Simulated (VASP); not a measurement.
OSZICAR of a VASP run on Li2O (antifluorite):

OSZICAR:
```
       N       E                     dE             d eps       ncg     rms          rms(c)
DAV:   1     0.417871406241E+02    0.41787E+02   -0.69653E+03   580   0.148E+03
DAV:   2    -0.156112768710E+02   -0.57398E+02   -0.54845E+02   690   0.266E+02
DAV:   3    -0.213365643050E+02   -0.57253E+01   -0.56964E+01  1002   0.693E+01
DAV:   4    -0.214250047623E+02   -0.88440E-01   -0.88400E-01   766   0.946E+00
DAV:   5    -0.214256975658E+02   -0.69280E-03   -0.69277E-03   852   0.673E-01    0.685E+00
DAV:   6    -0.168082117668E+02    0.46175E+01   -0.39768E+00   736   0.162E+01    0.214E+00
DAV:   7    -0.170128427497E+02   -0.20463E+00   -0.15786E+00   768   0.974E+00    0.234E+00
DAV:   8    -0.196204362663E+02   -0.26076E+01   -0.51472E+00   728   0.177E+01    0.316E+00
DAV:   9    -0.168089529324E+02    0.28115E+01   -0.22667E+00   880   0.137E+01    0.787E-01
DAV:  10    -0.167732412757E+02    0.35712E-01   -0.30250E-01   690   0.549E+00    0.249E-01
DAV:  11    -0.167603272431E+02    0.12914E-01   -0.14790E-02   700   0.146E+00    0.248E-01
DAV:  12    -0.167713810220E+02   -0.11054E-01   -0.99019E-03   600   0.133E+00    0.895E-02
DAV:  13    -0.167725079173E+02   -0.11269E-02   -0.10220E-03   650   0.397E-01    0.199E-02
DAV:  14    -0.167724301403E+02    0.77777E-04   -0.89052E-05   670   0.138E-01    0.185E-02
DAV:  15    -0.167725471378E+02   -0.11700E-03   -0.15032E-04   620   0.182E-01    0.436E-03
DAV:  16    -0.167726298177E+02   -0.82680E-04   -0.53853E-05   606   0.122E-01    0.105E-03
DAV:  17    -0.167726355196E+02   -0.57019E-05   -0.35173E-06   714   0.297E-02    0.110E-03
DAV:  18    -0.167726353237E+02    0.19586E-06   -0.13229E-06   628   0.162E-02    0.372E-04
DAV:  19    -0.167726368213E+02   -0.14976E-05   -0.15941E-07   642   0.633E-03    0.478E-04
DAV:  20    -0.167726369992E+02   -0.17788E-06   -0.43106E-08   414   0.285E-03    0.186E-04
DAV:  21    -0.167726376698E+02   -0.67065E-06   -0.12461E-08   336   0.178E-03    0.632E-05
DAV:  22    -0.167726376761E+02   -0.62398E-08   -0.17912E-09   328   0.585E-04
   1 F= -.16772638E+02 E0= -.16772638E+02  d E =-.167726E+02
```

Task: Which electronic solver shows in the log?

Result: It is blocked Davidson (ALGO = Normal, or the opening steps of other solvers). The INCAR had ALGO = Normal.

Task: Can the final energy be trusted as converged?

Result: Self-consistency was reached. It stopped with EDIFF = 1E-7, NELM = 100, NSW = 30 and EDIFFG = -0.01 after 1 ionic step (r2SCAN meta-GGA, plane waves, VASP's PBE PAW potentials (set 64)).

The compound is Li2O in the antifluorite structure. This cell was strained or had an atom moved on purpose.
